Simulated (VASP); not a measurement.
# Si in VASP: notebook, part 2 of 2

VASP 6.6.1.

### 4 Single point, PBE

File INCAR:

```
ALGO     = Normal         # electronic algorithm
EDIFF    = 1E-6           # SCF threshold, eV
ENCUT    = 520            # plane-wave cutoff, eV
GGA      = PE             # functional
ISIF     = 2              # what is computed and relaxed
ISMEAR   = -1             # smearing method
ISYM     = 0            
LASPH    = True           # aspherical terms in the spheres
LCHARG   = False          # write CHGCAR
LREAL    = Auto         
LWAVE    = False          # write WAVECAR
NBANDS   = 66             # bands
NELM     = 80             # most SCF steps
PREC     = Accurate       # precision mode
SIGMA    = 0.05           # smearing width, eV
```

File KPOINTS:

```
Automatic mesh
0
Gamma
  1 1 1
  0.25 0.25 0.25
```

File POSCAR:

```
Si
1.0
    7.7190500000     -0.0443600000      0.0013740000
   -0.0443600000      7.7822710000      0.2647900000
    0.0013740000      0.2647900000      7.5276290000
Si
24
Direct
    0.9239363744      0.7725445441      0.1179078355
    0.1422867355      0.3225638852      0.8235139918
    0.1611575625      0.8231444191      0.8059707989
    0.4327144336      0.9041370115      0.3079835644
    0.8216533673      0.6248121846      0.6333653040
    0.2675487089      0.4221458807      0.1415794243
    0.4474723101      0.1559179044      0.5905264023
    0.7915456215      0.1247062923      0.0442078691
    0.0971796591      0.6032744546      0.3126688938
    0.5226242405      0.5624270102      0.6023422337
    0.5200996509      0.6173991399      0.1263574845
    0.6129288028      0.3667175727      0.3562709705
    0.2828543669      0.7312401250      0.5100517421
    0.6906225628      0.3960750688      0.0311473064
    0.0763405735      0.0397583826      0.0123568106
    0.1117263182      0.1692357492      0.5351248785
    0.9476611178      0.5344721196      0.9094843863
    0.8989388216      0.3987045962      0.4605714320
    0.6687362024      1.0048366669      0.7826575214
    0.7373878007      0.9458295025      0.3083651752
    0.4243762280      0.8791721622      0.9648865413
    0.2434227709      0.1330771719      0.2545587771
    0.8997032811      0.9243229878      0.5912340159
    0.4304421740      0.3420471861      0.8410118110
```

Potentials or basis: VASP PAW PBE potentials, release 64 (Si).

Run with:

```sh
$ cat potpaw_PBE.64/Si/POTCAR > POTCAR
$ mpirun -np 1 vasp_std > vasp.out
```

OUTCAR:

```text
EDIFF = 1E-6
   ENCUT = 520
   GGA = PE
   ISIF = 2
   ISMEAR = -1
   ISYM = 0
   LASPH = True
   LREAL = Auto
   NELM = 80
   PREC = Accurate

 ion  position               nearest neighbor table
   1  0.924  0.773  0.118-   9 2.33  15 2.46  20 2.50  17 2.52   8 2.95   3 2.98
   2  0.142  0.323  0.824-  24 2.23  17 2.37  16 2.56  15 2.58   6 2.74
   3  0.161  0.823  0.806-  21 2.41  15 2.47  13 2.57  23 2.68  17 2.84   1 2.98
   4  0.433  0.904  0.308-  13 2.27  22 2.33  20 2.37  21 2.61  11 2.79   7 2.99
   5  0.822  0.625  0.633-  18 2.34  17 2.36  10 2.37  23 2.40
   6  0.268  0.422  0.142-  22 2.36   9 2.38  11 2.46  24 2.70   2 2.74  17 3.12  12 3.14
   7  0.447  0.156  0.591-  24 2.46  19 2.49  16 2.63  12 2.64   4 2.99  22 3.00
   8  0.792  0.125  0.044-  14 2.26  15 2.32  20 2.38  19 2.43   1 2.95
   9  0.097  0.603  0.313-  13 2.33   1 2.33   6 2.38  18 2.41
  10  0.523  0.562  0.602-  13 2.36   5 2.37  24 2.50  12 2.58
  11  0.520  0.617  0.126-  14 2.33  21 2.42   6 2.46  12 2.62   4 2.79
  12  0.613  0.367  0.356-  18 2.36  14 2.52  10 2.58  11 2.62   7 2.64   6 3.14
  13  0.283  0.731  0.510-   4 2.27   9 2.33  10 2.36   3 2.57
  14  0.691  0.396  0.031-   8 2.26  11 2.33  17 2.40  24 2.52  12 2.52
  15  0.076  0.040  0.012-   8 2.32  22 2.38   1 2.46   3 2.47   2 2.58  21 3.01
  16  0.112  0.169  0.535-  22 2.38  18 2.48  23 2.51   2 2.56   7 2.63
  17  0.948  0.534  0.909-   5 2.36   2 2.37  14 2.40   1 2.52   3 2.84   6 3.12
  18  0.899  0.399  0.461-   5 2.34  12 2.36   9 2.41  16 2.48
  19  0.669  0.005  0.783-  23 2.41   8 2.43  21 2.48   7 2.49
  20  0.737  0.946  0.308-   4 2.37   8 2.38  23 2.47   1 2.50
  21  0.424  0.879  0.965-   3 2.41  11 2.42  19 2.48   4 2.61  15 3.01
  22  0.243  0.133  0.255-   4 2.33   6 2.36  16 2.38  15 2.38   7 3.00
  23  0.900  0.924  0.591-   5 2.40  19 2.41  20 2.47  16 2.51   3 2.68
  24  0.430  0.342  0.841-   2 2.23   7 2.46  10 2.50  14 2.52   6 2.70

IMPORTANT INFORMATION: All symmetrisations will be switched off!
NOSYMM: (Re-)initialisation of all symmetry stuff for point group C_1.

----------------------------------------------------------------------------------------

                                     Primitive cell

  volume of cell :     451.6417

  direct lattice vectors                    reciprocal lattice vectors
     7.719050000 -0.044360000  0.001374000     0.129553883  0.000740165 -0.000049683
    -0.044360000  7.782271000  0.264790000     0.000740165  0.128655400 -0.004525685
     0.001374000  0.264790000  7.527629000    -0.000049683 -0.004525685  0.133003157
[... 140 lines left out ...]
   NGX = 29   NGY = 29   NGZ = 29

 number of electron      96.0000000 magnetization

 Free energy of the ion-electron system (eV)
  ---------------------------------------------------
  ext. energy  EPLUGINS =         0.00000000
  ---------------------------------------------------
  free energy    TOTEN  =      -121.21379069 eV

  energy without entropy =     -121.20007736  energy(sigma->0) =     -121.20693402

 E-fermi :   6.8005     XC(G=0):  -9.8464

 val. band max:        6.5803549809   @ k =   0.2500   0.2500   0.2500
 cond. band min:       7.0290051347   @ k =   0.2500   0.2500   0.2500
 fundamental gap:      0.4486501538
 Fermi energy:         6.8004837237

 k-point     1 :       0.2500    0.2500    0.2500
  band No.  band energies     occupation
      1      -5.5169      2.00000
      2      -4.5993      2.00000
      3      -4.3599      2.00000
      4      -4.1884      2.00000
      5      -3.5194      2.00000
      6      -3.4118      2.00000
[... 52 lines left out ...]
     59       8.7709      0.00000
     60       8.9397      0.00000
 [bands above 60 left out]

------------------------ aborting loop because EDIFF is reached ----------------------------------------

  FORCE on cell =-STRESS in cart. coord.  units (eV):
  Direction    XX          YY          ZZ          XY          YZ          ZX
  --------------------------------------------------------------------------------------
  -------------------------------------------------------------------------------------
  Total        8.3363079     -2.0449527    -11.5487281     -6.4209937     -3.1091153      1.1731771
  in kB       29.5726540     -7.2543720    -40.9685614    -22.7781683    -11.0294381      4.1617899
  external PRESSURE =      -6.2167598 kB  Pullay stress =       0.0000000 kB

 VOLUME and BASIS-vectors are now :
 -----------------------------------------------------------------------------
  energy-cutoff  :      520.00
  volume of cell :      451.64
      direct lattice vectors                 reciprocal lattice vectors
     7.719050000 -0.044360000  0.001374000     0.129553883  0.000740165 -0.000049683
    -0.044360000  7.782271000  0.264790000     0.000740165  0.128655400 -0.004525685
     0.001374000  0.264790000  7.527629000    -0.000049683 -0.004525685  0.133003157

 POSITION                                       TOTAL-FORCE (eV/Angst)
 -----------------------------------------------------------------------------------
      7.09780      6.00239      1.09340        -0.295835      0.043592      0.186466
      1.08514      2.72203      6.28471        -1.355331     -0.029761     -0.319391
      1.20858      6.61220      6.28523        -0.124945     -0.708202     -0.672044
      3.30046      7.09860      2.55839         0.874770      0.498692     -0.858809
      6.31554      4.99372      4.93431         0.082519     -0.163022      0.192449
      2.04669      3.31087      1.17790         0.319053      0.475229     -0.011054
[... 16 lines left out ...]
      6.90466      7.30997      4.69658         0.254618      0.010608      0.368920
      3.30859      2.86550      6.42199         1.502099      0.874538     -0.393295
 -----------------------------------------------------------------------------------
    total drift:                                0.009758      0.006392     -0.009456

  FREE ENERGIE OF THE ION-ELECTRON SYSTEM (eV)
  ---------------------------------------------------
  free  energy   TOTEN  =      -121.2137906870 eV

  energy  without entropy=     -121.2000773596  energy(sigma->0) =     -121.20693402
```

Wall time 1.8 min (1 thread of Intel Xeon 8259CL, shared host); peak memory 0.41 GiB.

What came out:

| Property | Result |
| --- | --- |
| Free energy | -121.2138 eV |
| Pressure | -0.6 GPa |
| Largest force | 1.782 eV/Å |

Forces in eV/Å, atoms in the order of the input:
```
Si  -0.296  0.044  0.186
Si  -1.355 -0.030 -0.319
Si  -0.125 -0.708 -0.672
Si   0.875  0.499 -0.859
Si   0.083 -0.163  0.192
Si   0.319  0.475 -0.011
Si   0.491 -0.031 -0.164
Si  -0.111 -0.471  0.473
Si  -0.444 -0.621 -0.223
Si  -0.332 -0.732  0.272
Si  -0.251 -0.130 -0.129
Si  -0.637  0.051  0.165
Si   0.174 -0.193  1.294
Si  -0.453  0.363  0.189
Si   0.034  0.176 -0.243
Si  -0.555  0.090  0.188
Si   0.044  0.823 -0.164
Si   0.984 -0.142 -0.066
Si  -0.419 -0.112 -0.220
Si  -0.042 -0.069 -0.427
Si   0.462 -0.195  0.203
Si  -0.202  0.193  0.359
Si   0.255  0.011  0.369
Si   1.502  0.875 -0.393
```

Caveat: the k points lie up to 0.84 Å⁻¹ apart; the atoms stand as in a frame of molecular dynamics.

### 5 Single point, PBE

This run uses another cell than the first one, of 19.93 Å³/atom.

File INCAR:

```
ALGO     = Normal         # electronic algorithm
EDIFF    = 1E-7           # SCF threshold, eV
ENCUT    = 520            # plane-wave cutoff, eV
GGA      = PE             # functional
ISIF     = 2              # what is computed and relaxed
ISMEAR   = 0              # smearing method
ISYM     = 0            
LASPH    = True           # aspherical terms in the spheres
LCHARG   = False          # write CHGCAR
LREAL    = Auto         
LWAVE    = False          # write WAVECAR
NBANDS   = 66             # bands
NELM     = 80             # most SCF steps
PREC     = Accurate       # precision mode
SIGMA    = 0.1            # smearing width, eV
```

File KPOINTS:

```
Automatic mesh
0
Gamma
  2 2 2
  0.5 0.5 0.5
```

File POSCAR:

```
Si
1.0
    8.6065073406     -0.0613711051      0.3593696537
   -0.0535369981      7.9080123535     -0.1306793117
    0.3480839006     -0.0950928822      7.0458221081
Si
24
Direct
    1.0258284631      0.7087594904      0.0902516822
    0.0999727689      0.3237245578      0.7711706050
    0.2018263082      0.8420384411      0.8651704145
    0.3959517850      0.9576929370      0.3920082458
    0.7917002405      0.6094698861      0.6310187676
    0.3242108971      0.3650727659      0.1594128091
    0.5005543920      0.1966698674      0.5777507596
    0.8011364200      0.0887387350      0.0281602868
    0.1439510803      0.5590229501      0.3183060206
    0.5021147088      0.6032674615      0.6779697690
    0.5491944985      0.7460912588      0.2109529327
    0.5367220704      0.4443513231      0.3212264957
    0.2740193785      0.7270446604      0.5540789364
    0.7685928720      0.3630766154      0.1495234625
    0.0751995489      0.0903232935     -0.0363706775
    0.0172075736      0.1530415021      0.5161383606
    0.9029341005      0.5112748690      0.9017886215
    0.9125434188      0.4069446662      0.4129890929
    0.6510232527      0.0300982632      0.7671409368
    0.8016815146      0.8596176112      0.2271196275
    0.4718116454      0.8251595389      0.9104870007
    0.2021310191      0.1098198068      0.2519064879
    0.8408976728      0.9065906830      0.5499571663
    0.3621541681      0.3706702681      0.8159872877
```

Run with:

```sh
$ cat potpaw_PBE.64/Si/POTCAR > POTCAR
$ mpirun -np 1 vasp_std > vasp.out
```

Wall time 6 min (1 thread of Intel Xeon 8259CL, shared host); peak memory 0.47 GiB.

Results (log left out):

```
Free energy            : -124.9730 eV
Pressure               : 0.0 GPa
Largest force          : 0.043 eV/Å
Band gap on the k mesh : 0.49 eV (least direct gap 0.73 eV)
```

Forces in eV/Å, atoms in the order of the input:
```
Si   0.012 -0.007  0.008
Si   0.020  0.015  0.009
Si   0.001  0.009  0.003
Si  -0.009 -0.001  0.004
Si  -0.035  0.012  0.005
Si   0.012  0.004  0.005
Si   0.010  0.012 -0.012
Si   0.002 -0.011 -0.001
Si   0.008  0.005 -0.001
Si   0.000  0.011  0.029
Si   0.019  0.002  0.006
Si  -0.030 -0.028 -0.010
Si   0.027 -0.016 -0.010
Si  -0.006  0.004  0.002
Si  -0.007 -0.006  0.005
Si  -0.010 -0.011 -0.016
Si  -0.004 -0.001 -0.004
Si   0.002 -0.009 -0.004
Si   0.002  0.000 -0.003
Si  -0.025  0.017  0.012
Si   0.009 -0.015  0.004
Si   0.003  0.006 -0.009
Si   0.000 -0.005 -0.019
Si  -0.002  0.012 -0.005
```

Stress tensor (GPa, compression positive):
```
 0.09  0.03  0.06
 0.03 -0.06 -0.05
 0.06 -0.05 -0.05
```

Levels at points of the mesh, in eV from the valence-band top:
```tsv
k point	band 45	band 46	band 47	band 48	band 49	band 50	band 51	band 52
(0.25, 0.25, 0.25)	-0.61	-0.36	-0.27	0.00	1.04	1.27	1.46	1.77
```

### 6 Single point, PBE

File INCAR:

```
PREC = Accurate ; ENCUT = 520
EDIFF = 1E-6 ; ISMEAR = -1
SIGMA = 0.2413 ; LREAL = Auto
LASPH = True ; NELM = 80
ALGO = Normal ; ISIF = 2
LWAVE = False ; LCHARG = True
GGA = PE ; LELF = True
LVHAR = True ; NBANDS = 66
```

File KPOINTS:

```
Automatic mesh
0
Gamma
  3 3 3
```

File POSCAR:

```
Si
1.0
    7.7190500000     -0.0443600000      0.0013740000
   -0.0443600000      7.7822710000      0.2647900000
    0.0013740000      0.2647900000      7.5276290000
Si
24
Direct
    0.9271196696      0.8285444400      0.1755476545
    0.9893775160      0.5022261006      0.9578770937
    0.1498936833      0.8016827233      0.9044761203
    0.4232674324      0.8185114685      0.1194136063
    0.0318163522      0.6898690194      0.5874795605
    0.2303188797      0.5468742418      0.1162916605
    0.3209921358      0.1904258175      0.7727556419
    0.7207212795      0.2804946993      0.1681193813
    0.2929509483      0.8838832242      0.4474319525
    0.7559169329      0.5781727046      0.5104688485
    0.6075168641      0.5592950316      0.1708110485
    0.9355732191      0.3655481443      0.5073184828
    0.3505176109      0.6482315832      0.6433611921
    0.4625997965      0.4139311371      0.9064221801
    0.2042871053      0.1356400968      0.0517544123
    0.0230868535      0.1243927465      0.8095247809
    0.7064037724      0.5891715843      0.8441346071
    0.2535052281      0.4197049443      0.3998422116
    0.7599291242      0.0599347547      0.9515332228
    0.7054949826      0.0879605405      0.4464053918
    0.4289814454      0.9117349865      0.7957946341
    0.4445639867      0.2240867012      0.2409265665
    0.0648105793      0.0621599906      0.4271847484
    0.5091330103      0.2650195450      0.5406681951
```

Potentials or basis: VASP PAW PBE potentials, release 64 (Si).

Run with:

```sh
$ cat potpaw_PBE.64/Si/POTCAR > POTCAR
$ mpirun -np 1 vasp_std > vasp.out
```

It took 17 min on 1 thread of Intel Xeon 8259CL, shared host; peak memory 0.57 GiB.

The run converged. Its results:

```yaml
Free_energy: -113.8001 eV
Pressure: -0.4 GPa
Largest_force: 3.023 eV/Å
Band_gap_on_the_k_mesh: zero (bands 48 and 49 overlap by 0.15 eV)
```

Forces on the atoms (eV/Å):
```
Si  -0.155  0.397 -0.313
Si  -1.122 -0.396 -0.848
Si  -1.114  0.215  0.042
Si  -0.502  0.215  0.790
Si   0.672  0.628  0.337
Si   1.471  0.374 -0.268
Si   0.304  0.169 -1.201
Si   2.091 -0.553 -0.692
Si   1.139 -0.368 -1.120
Si  -2.082  1.595 -0.229
Si   0.378  1.240  0.597
Si   1.917 -2.331  0.171
Si   0.250 -1.239  0.122
Si  -0.705  0.520  0.150
Si  -0.060 -0.620  2.615
Si  -0.785  0.404 -1.684
Si   0.289  0.510 -0.321
Si  -0.506  0.098  1.324
Si  -0.539 -0.596  0.631
Si   1.570 -1.052 -0.724
Si   1.261 -0.463  0.379
Si  -1.762 -0.806 -0.290
Si  -1.419  0.338 -0.342
Si  -0.590  1.719  0.874
```

Stress tensor (GPa, compression positive):
```
 1.42 -1.54 -0.77
-1.54 -0.87 -0.23
-0.77 -0.23 -1.63
```

Levels at points of the mesh, in eV from the Fermi level:
| k point | band 44 | band 45 | band 46 | band 47 | band 48 | band 49 | band 50 | band 51 | band 52 | band 53 |
| --- | --- | --- | --- | --- | --- | --- | --- | --- | --- | --- |
| (0.00, 0.00, 0.00) | -0.71 | -0.51 | -0.45 | -0.24 | -0.09 | -0.06 | 0.19 | 0.27 | 0.47 | 0.56 |

Caveat: the atoms stand as in a frame of molecular dynamics.

### 7 The runs side by side

| cell | k mesh | smearing | gap on the mesh (eV) | pressure (GPa) | largest force (eV/Å) |
| --- | --- | --- | --- | --- | --- |
| a = 7.719, b = 7.787, c = 7.532 Å, angles 86.0, 90.0, 90.7°, 24 atoms, atomic positions A | 1 × 1 × 1, shifted | fermi-dirac 0.05 eV | - | -1.5 | 1.07 |
| a = 7.719, b = 7.787, c = 7.532 Å, angles 86.0, 90.0, 90.7°, 24 atoms, atomic positions B | 1 × 1 × 1, shifted | fermi-dirac 0.05 eV | - | -1.6 | 1.15 |
| a = 7.719, b = 7.787, c = 7.532 Å, angles 86.0, 90.0, 90.7°, 24 atoms, atomic positions C | 1 × 1 × 1, shifted | fermi-dirac 0.05 eV | - | -0.6 | 1.78 |
| a = 8.614, b = 7.909, c = 7.055 Å, angles 91.7, 84.8, 90.8°, 24 atoms, atomic positions D | 2 × 2 × 2, shifted | gaussian 0.1 eV | 0.49 | 0.0 | 0.04 |
| a = 7.719, b = 7.787, c = 7.532 Å, angles 86.0, 90.0, 90.7°, 24 atoms, atomic positions E | 3 × 3 × 3 | fermi-dirac 0.2413 eV | none | -0.4 | 3.02 |

Alike in all rows: task single point; level PBE; potentials or basis VASP PAW PBE potentials, release 64 (Si); no spin polarisation; cutoff (eV) 520.

Caveats: some runs use coarse meshes; the atoms stand as in a frame of molecular dynamics (at least some runs).

Total energies depend on the potentials used, so only differences within one code and one set of settings carry meaning.
